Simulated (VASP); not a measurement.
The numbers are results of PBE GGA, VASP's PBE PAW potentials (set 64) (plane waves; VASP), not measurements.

The input files of a VASP run:

**INCAR**
```
SYSTEM = Ga8As2P6
PREC = Accurate
ENCUT = 400
EDIFF = 1E-6
NELM = 100
ALGO = Normal
LREAL = Auto
LASPH = .TRUE.
ISMEAR = 0
SIGMA = 0.05
GGA = PE
LMAXMIX = 4
LWAVE = .TRUE.
LCHARG = .FALSE.
```

### KPOINTS
```
Regular mesh
0
Gamma
4 4 4
0 0 0
```

POSCAR:
```
Ga8As2P6
11.1258640
 -0.0000703223   0.5000000041   0.4999221273
  0.4998518050   0.0000000000   0.4998518050
  0.4999221273   0.5000000041  -0.0000703223
Ga P As
8 6 2
Direct
  0.0002728370   0.9997271630   0.0002728370
  0.0074357707   0.9976812610   0.4972017074
  0.0002728370   0.4997271630   0.0002728370
  0.0074357707   0.4976812610   0.4972017074
  0.4972017074   0.9976812610   0.0074357707
  0.4950399585   0.0049600415   0.4950399585
  0.4972017074   0.4976812610   0.0074357707
  0.4950399585   0.5049600415   0.4950399585
  0.1250149933   0.1249850067   0.1250149933
  0.1249481827   0.1250512410   0.6249493353
  0.1250149933   0.6249850067   0.1250149933
  0.1249481827   0.6250512410   0.6249493353
  0.6249493353   0.1250512410   0.1249481827
  0.6249493353   0.6250512410   0.1249481827
  0.6251372153   0.1248627847   0.6251372153
  0.6251372153   0.6248627847   0.6251372153
```

POTCAR, in this order: Ga_d P As (PBE.64 set). Program: vasp_std.

Output

OSZICAR:
```
       N       E                     dE             d eps       ncg     rms          rms(c)
DAV:   1     0.140667795187E+04    0.14067E+04   -0.53289E+04  3386   0.209E+03
DAV:   2     0.214499792087E+03   -0.11922E+04   -0.11526E+04  3256   0.603E+02
DAV:   3    -0.499155719095E+02   -0.26442E+03   -0.24929E+03  3824   0.193E+02
DAV:   4    -0.714862552136E+02   -0.21571E+02   -0.21198E+02  3640   0.550E+01
DAV:   5    -0.730194308277E+02   -0.15332E+01   -0.15274E+01  4706   0.151E+01    0.108E+01
DAV:   6    -0.713027918380E+02    0.17166E+01   -0.38432E+00  4362   0.148E+01    0.656E+00
DAV:   7    -0.711593414647E+02    0.14345E+00   -0.16638E+00  3626   0.525E+00    0.267E+00
DAV:   8    -0.711608260447E+02   -0.14846E-02   -0.29466E-01  3742   0.958E+00    0.377E-01
DAV:   9    -0.711662142909E+02   -0.53882E-02   -0.72517E-02  3666   0.235E+00    0.185E-01
DAV:  10    -0.711670095624E+02   -0.79527E-03   -0.19133E-02  4200   0.101E+00    0.109E-01
DAV:  11    -0.711677135652E+02   -0.70400E-03   -0.30725E-03  3460   0.543E-01    0.573E-02
DAV:  12    -0.711680483528E+02   -0.33479E-03   -0.10899E-03  3632   0.331E-01    0.182E-02
DAV:  13    -0.711680893256E+02   -0.40973E-04   -0.28219E-04  3472   0.172E-01    0.158E-02
DAV:  14    -0.711681035784E+02   -0.14253E-04   -0.11187E-04  3792   0.113E-01    0.843E-03
DAV:  15    -0.711681105655E+02   -0.69871E-05   -0.47053E-05  3362   0.733E-02    0.297E-03
DAV:  16    -0.711681126018E+02   -0.20363E-05   -0.19491E-05  3636   0.374E-02    0.131E-03
DAV:  17    -0.711681134590E+02   -0.85725E-06   -0.69317E-06  3036   0.134E-02
   1 F= -.71168113E+02 E0= -.71168113E+02  d E =-.461359E-16
```

### OUTCAR
```
------------------------ aborting loop because EDIFF is reached ----------------------------------------
  FORCE on cell =-STRESS in cart. coord.  units (eV):
  Direction    XX          YY          ZZ          XY          YZ          ZX
  --------------------------------------------------------------------------------------
  Total       -0.1337089     -0.1210097     -0.1337089     -0.0000000     -0.0000000      0.0200408
  in kB       -0.6223934     -0.5632808     -0.6223934     -0.0000000     -0.0000000      0.0932869
  external PRESSURE =      -0.6026892 kB  Pullay stress =       0.0000000 kB
  volume of cell :      344.20
      direct lattice vectors                 reciprocal lattice vectors
    -0.000782396  5.562932046  5.562065599    -0.089882017  0.089880659  0.089882017
     5.561283203  0.000000000  5.561283203     0.089907308 -0.089880659  0.089907308
     5.562065599  5.562932046 -0.000782396     0.089882017  0.089880659 -0.089882017
 POSITION                                       TOTAL-FORCE (eV/Angst)
 -----------------------------------------------------------------------------------
      5.56128      0.00304      5.56128         0.000000      0.006082      0.000000
      8.31385      2.80726      5.58936        -0.003497     -0.007909      0.003497
      2.78064      0.00304      2.78064         0.000000      0.006082      0.000000
      5.53321      2.80726      2.80872        -0.003497     -0.007909      0.003497
      5.58936      2.80726      8.31385         0.003497     -0.007909     -0.003497
      2.78064      5.50775      2.78064        -0.000000     -0.002490     -0.000000
      2.80872      2.80726      5.53321         0.003497     -0.007909     -0.003497
      5.56128      5.50775      5.56128        -0.000000     -0.002490     -0.000000
      1.39032      1.39090      1.39032        -0.000000     -0.004272     -0.000000
      4.17136      4.17163      1.38993         0.007053      0.004370     -0.007053
      4.17096      1.39090      4.17096        -0.000000     -0.004272     -0.000000
      6.95200      4.17163      4.17057         0.007053      0.004370     -0.007053
      1.38993      4.17163      4.17136        -0.007053      0.004370      0.007053
      4.17057      4.17163      6.95200        -0.007053      0.004370      0.007053
      4.17096      6.95519      4.17096         0.000000      0.007757      0.000000
      6.95160      6.95519      6.95160         0.000000      0.007757      0.000000
 -----------------------------------------------------------------------------------
    total drift:                                0.000031     -0.005427      0.000027
  FREE ENERGIE OF THE ION-ELECTRON SYSTEM (eV)
  ---------------------------------------------------
  free  energy   TOTEN  =       -71.1681134590 eV

  energy  without entropy=      -71.1681134590  energy(sigma->0) =      -71.16811346
```
(Selected blocks of OUTCAR.)
